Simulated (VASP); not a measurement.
Method: PBE GGA, VASP's PBE PAW potentials (set 64) (plane waves; VASP).

VASP ran on this input.

File POSCAR:
```
Ag
2.8806360
  0.0000000000   0.6896893603   0.7241053712
  0.7157190287   0.0000000000   0.7241053712
  0.7157190287   0.6896893603   0.0000000000
Ag
1
Cart
  0.0000000000   0.0000000000   0.0000000000
```

### INCAR
```
! general
SYSTEM   =  Ag
PREC     =  Accurate
ENCUT    =  520   ! plane-wave cut-off (eV)
LREAL    =  F
LASPH    =  T

! electronic loop
EDIFF    =  1E-6   ! SCF stop (eV)
NELM     =  100   ! most electronic steps
ALGO     =  Normal
LMAXMIX  =  4

! smearing
ISMEAR   =  1   ! Methfessel-Paxton
SIGMA    =  0.1

! functional
GGA      =  PE

! ions
ISIF     =  2   ! forces and stress, cell fixed

! output
LWAVE    =  F
LCHARG   =  F
```

**KPOINTS**
```
Automatic mesh
0
Gamma
14 14 14
0 0 0
```

POTCAR, in this order: Ag (PBE.64 set). Program: vasp_std.

### Question
What will the output report for the number of irreducible k-points (NKPTS), number of bands (NBANDS), largest plane-wave count, number of space-group operations, FFT grid (NGX, NGY, NGZ)?

### Answer

| Quantity | Result |
|---|---|
| number of irreducible k-points (NKPTS) | 428 |
| number of bands (NBANDS) | 9 |
| largest plane-wave count | 479 |
| number of space-group operations | 8 |
| FFT grid (NGX, NGY, NGZ) | 24 × 24 × 24 |

The crystal is fcc Ag with its cell strained to face-centred orthorhombic (Fmmm), which lowers the symmetry. The cell was not relaxed at this level. The run is one of a series of settings (ENCUT = 520 against the base run), some of them coarse on purpose.
